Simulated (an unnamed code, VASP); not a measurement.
**Te2Mo (zigzag MoTe2 ribbon N=5 bare edges): VASP beside the unnamed code**

One calculation is typed for both programs; each brings its own data sets. How far apart do they land? Of the first pair: The structure shown is the start of the unnamed-code relaxation below; VASP solves that cell, so the two are compared at the walk's first step.

Calculated with the unnamed code; plane waves, with VASP 6.6.1 beside it; PBE.

## (1) The structure

The cell holds 15 atoms: 5 Mo and 10 Te. Its edges and angles: a = 20.322 Å, b = 10.620 Å, c = 3.550 Å, α = 90.0°, β = 90.0°, γ = 90.0°. Vacuum lies along a and b. The structure's axis is c.

## (2) the unnamed code: relaxation, PBE

The unnamed code runs on its default PAW (the set named soft_2) files.

The two programs are compared at the cell with which this relaxation starts, whose forces are those of its first step.

input.yaml

```yaml
crystal:
  lattice:
    - [20.322, 0.0, 0.0]
    - [0.0, 10.62, 0.0]
    - [0.0, 0.0, 3.55]
  atoms:
    - { symbol: Mo, position: [0.172227143, 0.5, 0.0], spin: 0.6 }
    - { symbol: Te, position: [0.373938929, 0.670433145, 0.0] }
    - { symbol: Te, position: [0.373938929, 0.329566855, 0.0] }
    - { symbol: Mo, position: [0.474794822, 0.5, 0.0] }
    - { symbol: Te, position: [0.676506608, 0.670433145, 0.0] }
    - { symbol: Te, position: [0.676506608, 0.329566855, 0.0] }
    - { symbol: Mo, position: [0.7773625, 0.5, 0.0], spin: 0.6 }
    - { symbol: Te, position: [0.222655089, 0.670433145, 0.5] }
    - { symbol: Te, position: [0.222655089, 0.329566855, 0.5] }
    - { symbol: Mo, position: [0.323510982, 0.5, 0.5] }
    - { symbol: Te, position: [0.525222768, 0.670433145, 0.5] }
    - { symbol: Te, position: [0.525222768, 0.329566855, 0.5] }
    - { symbol: Mo, position: [0.626078661, 0.5, 0.5] }
    - { symbol: Te, position: [0.827790447, 0.670433145, 0.5] }
    - { symbol: Te, position: [0.827790447, 0.329566855, 0.5] }
magnetization:
  spin_polarized: true
kpoints:
  mp_grid: { grid: [1, 1, 23] }
scf:
  occupations: { method: fermi_dirac, width: 0.05 }
hamiltonian:
  xc: pbe
relax:
  cell: { fix: [a, b, alpha, beta, gamma] }
  max_steps: 60
```

Run with:

```console
$ dft run input.yaml --threads 4 --pin off --max-ram 16384MiB --backend cpu --events-out ev --progress --plain --runs-dir out
```

Numbers of over 12 decimals in the logs are rounded to 6 here.

The log of the run:

```text
Engine: dft, aarch64-unknown-linux-gnu
Pseudopotentials: kind: paw
Pseudopotential: Mo, paw, valence charge 14, recommended cutoff 420 eV (normal), Mo.paw
Pseudopotential: Te, paw, valence charge 16, recommended cutoff 420 eV (normal), Te.paw
Functional definition: PBE
  parameter kappa = 0.804
  parameter beta = 0.066725
  exchange = pbe_x(kappa = kappa, mu = beta*pi^2/3)
  correlation = pbe_c(beta = beta)
Crystal: 15 atoms, lattice volume = 766.160 Å³
Basis set: ecut = 420 eV, 14959 PW (Γ), exchange–correlation on 288×144×48 points (8 copies of the dense FFT grid, shifted against one another)
Bands: 139, of which v1, the nominal top of the filled ones, is band 115 counted from 1 (114 counted from 0)
Symmetry: 4 space group operations
Space group: Pmm2 (ITA 25), of the structure as read, at distance tolerance 9.2e-5 Å
Magnetic group: BNS 25.57 (UNI 155), of the structure as read, at distance tolerance 9.2e-5 Å
k-points: 12 of 23
Non-local potential: Mo, projectors of the file, l = 0: 3, l = 1: 2, l = 2: 2, l = 3: 1
Non-local potential: Te, projectors of the file, l = 0: 2, l = 1: 2, l = 2: 2, l = 3: 2
PAW form: soft (Blöchl's): semilocal exchange-correlation on the pseudo side does not see the compensation charge
PAW one-centre angular grid: Mo, 590 points (default); XC on 64 Gauss nodes
PAW one-centre angular grid: Te, 590 points (default); XC on 64 Gauss nodes
Initial density: superposition of atomic densities (neutral atoms: chi_scale 0, normalization atom)
Starting moments: Σ|m| = 1.2 μB on 2 of 15 sites
Initial wavefunctions: pseudopotential atomic-orbital guess
Functional: x = pbe(κ = 0.804, μ = 0.219515), c = pbe(β = 0.066725)
SCF iter   1: F=—  HF=-94583.527739 eV  |F-HF|=—  |Δ(HF+E_count)|=         —  Δρ=1.82e-2 (↑1.82e-2 ↓1.74e-2)  dr2=2.02e1  dr2_m=2.43e-2  M=0.579 μB ∫|m|=1.189 μB  β_m=0.30  ethr=3.10e-3  ⟨swp⟩=7.5  Hψ=12873  notcnv=0  defer=14
Mixer restart at iter 1: flushing history
preconditioner: auto → LDOS  [metal: Δε(μ)=0.047 eV  Ē_g=7.081 eV  σ=0.050 eV  W_gap=0.22  n_scr=150 (ndim 8)  ℏωp=12.7 eV  f_vac=0.447  D(μ)=3.09/eV (n_scr^D=10)]
spin=Collinear: LDOS preconditioning applied to the charge; magnetization (m = ρ↑ − ρ↓) channel mixes plain (no charge-response kernel on spin).
SCF iter   2: F=—  HF=-94580.411533 eV  |F-HF|=—  |Δ(HF+E_count)|=    3.12e0  Δρ=8.52e-3 (↑8.52e-3 ↓8.43e-3)  dr2=5.24e0  dr2_m=1.41e-2  M=0.567 μB ∫|m|=1.176 μB  β_m=0.33  ethr=3.10e-3  ⟨swp⟩=3.0  Hψ=5855  notcnv=0  defer=263
SCF iter   3: F=—  HF=-94579.855040 eV  |F-HF|=—  |Δ(HF+E_count)|=   5.56e-1  Δρ=5.96e-3 (↑5.96e-3 ↓5.95e-3)  dr2=1.70e0  dr2_m=8.35e-3  M=0.547 μB ∫|m|=1.187 μB  β_m=0.39  ethr=2.28e-3  ⟨swp⟩=3.0  Hψ=4271  notcnv=0  defer=263
SCF iter   4: F=—  HF=-94579.772772 eV  |F-HF|=—  |Δ(HF+E_count)|=   8.23e-2  Δρ=4.20e-3 (↑4.17e-3 ↓4.20e-3)  dr2=2.06e0  dr2_m=7.56e-3  M=0.596 μB ∫|m|=1.244 μB  β_m=0.35  ethr=7.38e-4  ⟨swp⟩=3.0  Hψ=4715  notcnv=0  defer=262
SCF iter   5: F=—  HF=-94579.685992 eV  |F-HF|=—  |Δ(HF+E_count)|=   8.68e-2  Δρ=2.14e-3 (↑2.14e-3 ↓2.12e-3)  dr2=4.27e-1  dr2_m=4.93e-3  M=0.575 μB ∫|m|=1.276 μB  β_m=0.38  ethr=7.38e-4  ⟨swp⟩=2.4  Hψ=3818  notcnv=0  defer=248
SCF iter   6: F=—  HF=-94579.679653 eV  |F-HF|=—  |Δ(HF+E_count)|=   6.34e-3  Δρ=1.09e-3 (↑1.09e-3 ↓9.50e-4)  dr2=3.04e-2  dr2_m=3.48e-3  M=0.567 μB ∫|m|=1.354 μB  β_m=0.50  ethr=1.86e-4  ⟨swp⟩=2.0  Hψ=3637  notcnv=0  defer=248
SCF iter   7: F=—  HF=-94579.719388 eV  |F-HF|=—  |Δ(HF+E_count)|=         —  Δρ=2.68e-3 (↑2.68e-3 ↓2.26e-3)  dr2=4.27e-2  dr2_m=4.05e-2  M=0.830 μB ∫|m|=1.723 μB  β_m=0.50  ethr=1.32e-5  ⟨swp⟩=2.0  Hψ=4725  notcnv=0  defer=246
SCF iter   8: F=—  HF=-94579.736198 eV  |F-HF|=—  |Δ(HF+E_count)|=         —  Δρ=2.35e-3 (↑2.35e-3 ↓1.84e-3)  dr2=4.03e-2  dr2_m=2.94e-2  M=0.837 μB ∫|m|=2.023 μB  β_m=0.50  ethr=1.32e-5  ⟨swp⟩=2.0  Hψ=4845  notcnv=0  defer=246
SCF iter   9: F=—  HF=-94579.743496 eV  |F-HF|=—  |Δ(HF+E_count)|=   7.30e-3  Δρ=1.93e-3 (↑1.93e-3 ↓1.38e-3)  dr2=5.26e-2  dr2_m=1.79e-2  M=0.845 μB ∫|m|=2.226 μB  β_m=0.41  ethr=1.32e-5  ⟨swp⟩=2.0  Hψ=4096  notcnv=0  defer=246
[...]
SCF iter  11: F=—  HF=-94580.408741 eV  |F-HF|=—  |Δ(HF+E_count)|=   7.16e-9  Δρ=4.67e-7 (↑4.67e-7 ↓3.19e-7)  dr2=9.65e-9  dr2_m=6.94e-10  M=0.502 μB ∫|m|=2.552 μB  β_m=0.74  ethr=4.80e-12  ⟨swp⟩=3.0  Hψ=6657  notcnv=0
SCF iter  12: F=-94580.408741 eV  HF=-94580.408741 eV  |F-HF|=1.78e-9  |Δ(HF+E_count)|=  8.73e-10  Δρ=2.35e-7 (↑2.35e-7 ↓1.73e-7)  dr2=2.37e-9  dr2_m=2.14e-10  M=0.502 μB ∫|m|=2.552 μB  ethr=3.45e-12  ⟨swp⟩=2.4  Hψ=10816  notcnv=0
SCF 9 converged in 12 iterations: F = -94580.408741 eV  dr2 = 2.37e-9
relax step   9: F+E_penalty+E_count = -94580.40874100 eV  Δ(F+E_penalty+E_count) = -7.983e-5 eV  max|allowed force component| = 2.801e-3 eV/Å  Δτ_max = 0.0056 Å  P = +0.033 GPa  Ω = 760.312 Å³  energy of the carried Pulay correction = +5.457e-4 eV  fix = [a, b, alpha, beta, gamma]  reactions: a -0.008, b +0.100 GPa  (12 SCF iters, dr2 threshold 7.93e-9 eV, accepted)
Initial wavefunctions: pseudopotential atomic-orbital guess (no wavefunctions were taken with the density)
[...]
SCF iter   2: F=—  HF=-94580.408206 eV  |F-HF|=—  |Δ(HF+E_count)|=   2.50e-4  Δρ=1.37e-6 (↑1.37e-6 ↓1.33e-6)  dr2=1.67e-8  dr2_m=3.10e-10  M=0.502 μB ∫|m|=2.552 μB  β_m=0.53  ethr=3.61e-11  ⟨swp⟩=3.7  Hψ=9025  notcnv=0
SCF iter   3: F=—  HF=-94580.408206 eV  |F-HF|=—  |Δ(HF+E_count)|=   1.31e-8  Δρ=5.92e-7 (↑5.69e-7 ↓5.92e-7)  dr2=5.92e-9  dr2_m=7.99e-11  M=0.502 μB ∫|m|=2.552 μB  β_m=0.55  ethr=7.27e-12  ⟨swp⟩=2.6  Hψ=5784  notcnv=0
SCF iter   4: F=—  HF=-94580.408206 eV  |F-HF|=—  |Δ(HF+E_count)|=   2.17e-9  Δρ=2.44e-7 (↑2.44e-7 ↓2.26e-7)  dr2=1.71e-9  dr2_m=3.48e-11  M=0.502 μB ∫|m|=2.552 μB  β_m=0.53  ethr=2.57e-12  ⟨swp⟩=2.0  Hψ=4160  notcnv=0
SCF iter   5: F=—  HF=-94580.408206 eV  |F-HF|=—  |Δ(HF+E_count)|=  3.35e-10  Δρ=9.19e-8 (↑9.19e-8 ↓8.38e-8)  dr2=1.63e-10  dr2_m=1.42e-11  M=0.502 μB ∫|m|=2.552 μB  β_m=0.55  ethr=1.00e-12  ⟨swp⟩=2.0  Hψ=3688  notcnv=0
SCF iter   6: F=—  HF=-94580.408206 eV  |F-HF|=—  |Δ(HF+E_count)|=  1.60e-10  Δρ=4.06e-8 (↑3.85e-8 ↓4.06e-8)  dr2=2.37e-11  dr2_m=6.74e-12  M=0.502 μB ∫|m|=2.552 μB  β_m=0.66  ethr=1.00e-12  ⟨swp⟩=1.0  Hψ=3336  notcnv=0
SCF iter   7: F=-94580.408206 eV  HF=-94580.408206 eV  |F-HF|=1.02e-10  |Δ(HF+E_count)|=  4.37e-11  Δρ=2.78e-8 (↑2.78e-8 ↓1.43e-8)  dr2=1.56e-11  dr2_m=1.95e-12  M=0.502 μB ∫|m|=2.552 μB  ethr=1.00e-12  ⟨swp⟩=2.7  Hψ=9701  notcnv=0
SCF 10 converged in 7 iterations: F = -94580.408206 eV  dr2 = 1.56e-11
relax step  10: F+E_penalty+E_count = -94580.40820576 eV  Δ(F+E_penalty+E_count) = +5.352e-4 eV  max|allowed force component| = 2.812e-3 eV/Å  Δτ_max = 0.0000 Å  P = +0.033 GPa  Ω = 760.312 Å³  fix = [a, b, alpha, beta, gamma]  reactions: a -0.007, b +0.101 GPa  stress off target by 6.39e-3 GPa on what of the cell is left free  SCF on the basis re-selected at this cell (its energy is not comparable with the rows above)  (7 SCF iters)
basis re-selected at this cell: Δ(F+E_penalty+E_count) = +5.352e-4 eV, ΔP = +0.000 GPa vs the last step (what re-selecting the basis moved, of the pressure what is left beyond the Pulay correction that the steps carried, after the strain that the cell walked since its last selection, with what the two solves' SCF thresholds leave and, on support functions, any second-order correction that the steps lacked; it is no m [...]
SCF converged after 7 iterations
Magnetization: 0.5021 μB (115.2511 up, 114.7489 down)
Absolute magnetization: 2.5646 μB (∫|ρ↑−ρ↓|, with the PAW one-centre terms)
Spin contamination: 0.8761 ħ² per cell (⟨S²⟩ above its minimum at these occupations)
Per-site moments (μB) at R_I (Å): [(0.946626, 1.116742), (0.00946769, 1.129274), (0.00946769, 1.129274), (-0.00661851, 1.127548), (-0.015817, 1.122068), (-0.015817, 1.122068), (0.105021, 1.118287), (-0.015391, 1.116742), (-0.015391, 1.116742), (-0.026690, 1.137302), (-0.000739252, 1.127548), (-0.000739252, 1.127548), (-0.030275, 1.128900), (-0.188538, 1.118287), (-0.188538, 1.118287)]
Free energy (F): -94580.408206 eV
Harris-Foulkes:  -94580.408206 eV  (|F-HF|=1.02e-10)
Internal energy: -94580.344253 eV  (E = F + TS)
E sigma→0 (E₀):  -94580.376229 eV
Entropy (-TS):   -0.063953 eV (-4.264 meV/atom)
Fermi energy:    4.040783 eV
--- Per-component energies (eV) ---
  E_band       = -4835.780319
  E_kinetic    = 4010.752240
  E_local      = -75191.897694  (includes V_loc(G=0)·N_el)
  E_nonlocal   = -2381.123962
  E_hartree    = 37716.668536
  E_xc         = -2156.443234
  E_vxc        = -2180.995133  (∫ρ·V_xc dr)
  E_paw        = -62634.550591  (= ΣΔE_a)
  E_vpaw       = -4525.851309  (= ΣTr[D̂ρ^β])
  E_aug_tail   = -0.001618  (compensation charges beyond the density's cutoff)
  E_ewald      = 6056.252071
  E_smearing   = -0.063953  (= −TS)
  E_closure    = -0.000000  (closes the sum)
  Σ components = -94580.408206   (vs F -94580.408206, Δ=0.00e0)
--- Forces (eV/Å), atoms counted from 1 ---
  atom   1  Mo    -0.00091630     0.00000000     0.00000000
  atom   2  Te     0.00022398     0.00003624    -0.00000000
  atom   3  Te     0.00022398    -0.00003624     0.00000000
  atom   4  Mo     0.00119138     0.00000000     0.00000000
  atom   5  Te     0.00090367    -0.00224569     0.00000000
  atom   6  Te     0.00090367     0.00224569    -0.00000000
  atom   7  Mo    -0.00281166     0.00000000     0.00000000
  atom   8  Te    -0.00014458    -0.00183729     0.00000000
  atom   9  Te    -0.00014458     0.00183729    -0.00000000
  atom  10  Mo    -0.00080571     0.00000000     0.00000000
  atom  11  Te    -0.00169316     0.00160348    -0.00000000
  atom  12  Te    -0.00169316    -0.00160348     0.00000000
  atom  13  Mo     0.00185609    -0.00000000    -0.00000000
  atom  14  Te     0.00145332     0.00128082    -0.00000000
  atom  15  Te     0.00145332    -0.00128082     0.00000000
  max |Σ_I F_I| component: 2.60e-7 eV/Å
--- Stress (GPa, compression-positive) ---
       -0.007401       0.000000       0.000000
        0.000000       0.100558      -0.000000
        0.000000      -0.000000       0.006391
  P = ⅓ Tr σ = 0.0332 GPa (0.332 kbar)
--- Relaxed structure (9 steps of the walk, 9 accepted, 1 SCFs on fresh bases) ---
  F+E_penalty+E_count = -94580.40820576 eV   max|allowed force component| = 2.812e-3 eV/Å   (the final SCF, on the basis selected at the relaxed cell)
  cell:  # Å, volume = 760.3122 Å³
    - [20.322, 0, 0]
    - [0, 10.62, 0]
    - [0, 0, 3.522905]
  atoms:
    - { symbol: Mo, position: [0.202313, 0.5, -9.56034918326815e-18] }
    - { symbol: Te, position: [0.371015, 0.668856, 9.2928207280965e-19] }
    - { symbol: Te, position: [0.371015, 0.331144, 9.292820728096505e-19] }
    - { symbol: Mo, position: [0.472803, 0.5, 6.329158635339653e-19] }
    - { symbol: Te, position: [0.674548, 0.673085, 6.225110862017273e-19] }
    - { symbol: Te, position: [0.674548, 0.326915, 6.225110862017259e-19] }
    - { symbol: Mo, position: [0.773214, 0.5, 1.3181924560168904e-18] }
    - { symbol: Te, position: [0.217267, 0.691456, 0.500000] }
    - { symbol: Te, position: [0.217267, 0.308544, 0.500000] }
    - { symbol: Mo, position: [0.315275, 0.5, 0.500000] }
    - { symbol: Te, position: [0.523570, 0.671175, 0.500000] }
    - { symbol: Te, position: [0.523570, 0.328825, 0.500000] }
    - { symbol: Mo, position: [0.624235, 0.5, 0.500000] }
    - { symbol: Te, position: [0.832781, 0.657040, 0.500000] }
    - { symbol: Te, position: [0.832781, 0.342960, 0.500000] }
```

Elapsed: 21 min, on 4 threads of Arm Neoverse V2, shared host; peak memory 3.2 GiB.

(Part 1 of 3 ends here.)

[Lines on the potential files, build, host, timing and source positions are cut from VASP's logs without a mark.]

[Logs are printed without paths, hosts, clocks, repeated set-up lines and the standing remarks that a program may print on its own settings, such as how far it seeks lower states.]

[Hosts, paths, dates, database ids (printed as entryN), source tags and the programs' standing remarks are cut or masked in the printed files.]

[VASP runs that did not converge can be left out without a line of their own.]
